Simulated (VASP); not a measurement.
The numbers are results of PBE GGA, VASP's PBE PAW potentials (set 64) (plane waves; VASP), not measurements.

A VASP calculation is set up with these files.

### KPOINTS
```
Automatic mesh
0
Gamma
5 5 1
0 0 0
```

### POSCAR
```
Cu16Si
1
    5.1357214723     0.0000000000     0.0000000000
    0.0000000000     5.1357214723     0.0000000000
    0.0000000000     0.0000000000    19.5306480613
Cu Si
16 1
Direct
  0.2467868736   0.2467868736   0.3642352147
  0.7532131264   0.2467868736   0.3642352147
  0.2467868736   0.7532131264   0.3642352147
  0.7532131264   0.7532131264   0.3642352147
  0.0000000000   1.0000000000   0.4570713269
  0.5000000000   1.0000000000   0.4544022993
  0.0000000000   0.5000000000   0.4544022993
  0.5000000000   0.5000000000   0.4528014689
  0.2574133336   0.2574133336   0.5473260276
  0.7425866664   0.2574133336   0.5473260276
  0.2574133336   0.7425866664   0.5473260276
  0.7425866664   0.7425866664   0.5473260276
  0.0000000000   1.0000000000   0.6241694264
  0.5000000000   1.0000000000   0.6502574654
  0.0000000000   0.5000000000   0.6502574654
  0.5000000000   0.5000000000   0.6421600331
  0.0000000000   1.0000000000   0.7328482463
```

INCAR:
```
# general
SYSTEM   =  Cu16Si
PREC     =  Normal
ENCUT    =  400
LREAL    =  F
LASPH    =  T

# electronic loop
EDIFF    =  1E-6
NELM     =  100
NELMIN   =  4
ALGO     =  Normal
LMAXMIX  =  4

# smearing
ISMEAR   =  1
SIGMA    =  0.1

# functional
GGA      =  PE

# output
LWAVE    =  F
LCHARG   =  F
LORBIT   =  11
LVHAR    =  T

# other
LDIPOL   =  T
IDIPOL   =  3
DIPOL    =  0.5 0.5 0.5
```

POTCAR, in this order: Cu Si (PBE.64 set). Program: vasp_std. Read from the step before: WAVECAR.

Output of the run:

File OUTCAR:
```
 ion  position               nearest neighbor table
   1  0.247  0.247  0.364-   8 2.52   7 2.53   6 2.53   3 2.53   2 2.53   5 2.55   2 2.60   3 2.60
  LATTYP: Found a simple tetragonal cell.
 ALAT       =     5.1357214723
 C/A-ratio  =     3.8029025068
 Subroutine PRICEL returns:
 Original cell was already a primitive cell.
 Subroutine GETGRP returns: Found  8 space group operations
The static configuration has the point symmetry C_4v.
The dynamic configuration has the point symmetry C_4v.
 Subroutine INISYM returns: Found  8 space group operations
 Subroutine IBZKPT returns following result:
 Found      6 irreducible k-points:

 Following reciprocal coordinates:
            Coordinates               Weight
  0.000000  0.000000  0.000000      1.000000
  0.200000  0.000000  0.000000      4.000000
  0.400000  0.000000  0.000000      4.000000
  0.200000  0.200000  0.000000      4.000000
  0.400000  0.200000  0.000000      8.000000
  0.400000  0.400000  0.000000      4.000000
   k-points           NKPTS =      6   k-points in BZ     NKDIM =      6   number of bands    NBANDS=    108
   number of dos      NEDOS =    301   number of ions     NIONS =     17
   total plane-waves  NPLWV =  75264
   dimension x,y,z NGX =    28 NGY =   28 NGZ =   96
   dimension x,y,z NGXF=    56 NGYF=   56 NGZF=  192
   ions per type =              16   1
   PREC   = normal    normal or accurate (medium, high low for compatibility)
   ISTART =      1    job   : 0-new  1-cont  2-samecut
   ICHARG =      0    charge: 1-file 2-atom 10-const
   ISPIN  =      1    spin polarized calculation?
   LNONCOLLINEAR =      F non collinear calculations
   LSORBIT =      F    spin-orbit coupling
   INIWAV =      1    electr: 0-lowe 1-rand  2-diag
   ENCUT  =  400.0 eV  29.40 Ry    5.42 a.u.   8.38  8.38 31.85*2*pi/ulx,y,z
   NELM   =    100;   NELMIN=  4; NELMDL=  0     # of ELM steps
   EDIFF  = 0.1E-05   stopping-criterion for ELM
   LREAL  =      F    real-space projection
   NLSPLINE    = F    spline interpolate recip. space projectors
...
```

### OSZICAR
```
       N       E                     dE             d eps       ncg     rms          rms(c)
DAV:   1    -0.588500435683E+02   -0.58850E+02   -0.31812E-03  2464   0.118E+00    0.130E-01
DAV:   2    -0.588744478833E+02   -0.24404E-01   -0.10467E-01  1808   0.776E+00    0.652E-01
DAV:   3    -0.588488634616E+02    0.25584E-01   -0.66850E-02  1584   0.650E+00    0.393E-02
DAV:   4    -0.588489057597E+02   -0.42298E-04   -0.57624E-04  1724   0.349E-01    0.138E-02
DAV:   5    -0.588489152032E+02   -0.94434E-05   -0.11321E-04  1496   0.126E-01    0.534E-03
DAV:   6    -0.588489175837E+02   -0.23806E-05   -0.23757E-05  1460   0.514E-02    0.460E-03
DAV:   7    -0.588489175168E+02    0.66924E-07   -0.23398E-06   820   0.254E-02
   1 F= -.58848918E+02 E0= -.58845197E+02  d E =-.111605E-01
```

File OUTCAR:
```
------------------------ aborting loop because EDIFF is reached ----------------------------------------
  FORCE on cell =-STRESS in cart. coord.  units (eV):
  Direction    XX          YY          ZZ          XY          YZ          ZX
  --------------------------------------------------------------------------------------
  Total       -6.4016682     -6.4016682     -1.1920717      0.0000000      0.0000000      0.0000000
  in kB      -19.9105916    -19.9105916     -3.7076042      0.0000000      0.0000000      0.0000000
  external PRESSURE =     -14.5095958 kB  Pullay stress =       0.0000000 kB
  volume of cell :      515.13
      direct lattice vectors                 reciprocal lattice vectors
     5.135721472  0.000000000  0.000000000     0.194714609  0.000000000  0.000000000
     0.000000000  5.135721472  0.000000000     0.000000000  0.194714609  0.000000000
     0.000000000  0.000000000 19.530648061     0.000000000  0.000000000  0.051201578
 POSITION                                       TOTAL-FORCE (eV/Angst)
 -----------------------------------------------------------------------------------
      1.26743      1.26743      7.11375         0.006062      0.006062      0.004793
      3.86829      1.26743      7.11375        -0.006062      0.006062      0.004793
      1.26743      3.86829      7.11375         0.006062     -0.006062      0.004793
      3.86829      3.86829      7.11375        -0.006062     -0.006062      0.004793
      0.00000      0.00000      8.92690         0.000000      0.000000      0.014155
      2.56786      0.00000      8.87477         0.000000      0.000000      0.005078
      0.00000      2.56786      8.87477         0.000000      0.000000      0.005078
      2.56786      2.56786      8.84351         0.000000      0.000000     -0.007135
      1.32200      1.32200     10.68963         0.002284      0.002284     -0.002026
      3.81372      1.32200     10.68963        -0.002284      0.002284     -0.002026
      1.32200      3.81372     10.68963         0.002284     -0.002284     -0.002026
      3.81372      3.81372     10.68963        -0.002284     -0.002284     -0.002026
      0.00000      0.00000     12.19043         0.000000      0.000000      0.010471
      2.56786      0.00000     12.69995         0.000000      0.000000     -0.013071
      0.00000      2.56786     12.69995         0.000000      0.000000     -0.013071
      2.56786      2.56786     12.54180         0.000000      0.000000      0.005098
      0.00000      0.00000     14.31300         0.000000      0.000000     -0.017674
 -----------------------------------------------------------------------------------
    total drift:                                0.000000      0.000000     -0.002862
  FREE ENERGIE OF THE ION-ELECTRON SYSTEM (eV)
  ---------------------------------------------------
  free  energy   TOTEN  =       -58.8489175168 eV

  energy  without entropy=      -58.8377570146  energy(sigma->0) =      -58.84519735

 total charge

# of ion       s       p       d       tot
------------------------------------------
    1        0.443   0.261   9.208   9.912
    2        0.443   0.261   9.208   9.912
    3        0.443   0.261   9.208   9.912
    4        0.443   0.261   9.208   9.912
    5        0.433   0.378   9.173   9.983
    6        0.440   0.379   9.176   9.995
    7        0.440   0.379   9.176   9.995
    8        0.441   0.389   9.173  10.002
    9        0.445   0.373   9.177   9.995
   10        0.445   0.373   9.177   9.995
   11        0.445   0.373   9.177   9.995
   12        0.445   0.373   9.177   9.995
   13        0.528   0.466   9.141  10.135
   14        0.392   0.248   9.188   9.827
   15        0.392   0.248   9.188   9.827
   16        0.424   0.251   9.219   9.894
   17        0.907   0.629   0.000   1.536
--------------------------------------------------
tot          7.950   5.899 146.972 160.821
```
(Selected blocks of OUTCAR.)

OUTCAR:
```
 val. band max:        0.3366208412   @ k =   0.2000   0.0000   0.0000

 cond. band min:       0.3757258696   @ k =   0.2000   0.2000   0.0000


 Fermi energy:         0.3707882943

 k-point     1 :       0.0000    0.0000    0.0000
  band No.  band energies     occupation
      1      -8.4335      2.00000
      2      -7.4838      2.00000
      3      -6.1188      2.00000
      4      -4.6158      2.00000
      5      -4.4937      2.00000
      6      -4.4905      2.00000
      7      -4.4905      2.00000
      8      -4.4785      2.00000
      9      -4.3821      2.00000
     10      -4.1907      2.00000
     11      -4.0306      2.00000
     12      -4.0167      2.00000
     13      -3.8549      2.00000
     14      -3.8549      2.00000
     15      -3.7618      2.00000
     16      -3.7618      2.00000
     17      -3.7445      2.00000
     18      -3.6660      2.00000
     19      -3.5999      2.00000
     20      -3.4362      2.00000
     21      -3.4362      2.00000
     22      -3.4257      2.00000
     23      -3.3223      2.00000
     24      -2.9878      2.00000
     25      -2.8900      2.00000
     26      -2.8900      2.00000
     27      -2.8445      2.00000
     28      -2.7594      2.00000
     29      -2.7332      2.00000
     30      -2.7332      2.00000
     31      -2.7140      2.00000
     32      -2.5995      2.00000
     33      -2.5939      2.00000
     34      -2.5840      2.00000
     35      -2.5476      2.00000
     36      -2.4678      2.00000
     37      -2.4678      2.00000
     38      -2.4471      2.00000
     39      -2.4049      2.00000
     40      -2.4049      2.00000
     41      -2.3882      2.00000
     42      -2.3882      2.00000
     43      -2.2838      2.00000
     44      -2.2734      2.00000
     45      -2.2734      2.00000
     46      -2.2622      2.00000
     47      -2.0519      2.00000
     48      -2.0257      2.00000
     49      -2.0257      2.00000
     50      -1.9371      2.00000
     51      -1.9356      2.00000
...
```

The cell is a thin slab with vacuum, built from Cu (fcc): (100) face, Si adsorbed on top of a Cu atom. Symmetry holds the Si at this site, so the vanishing sideways forces don't show that it is a stable one.
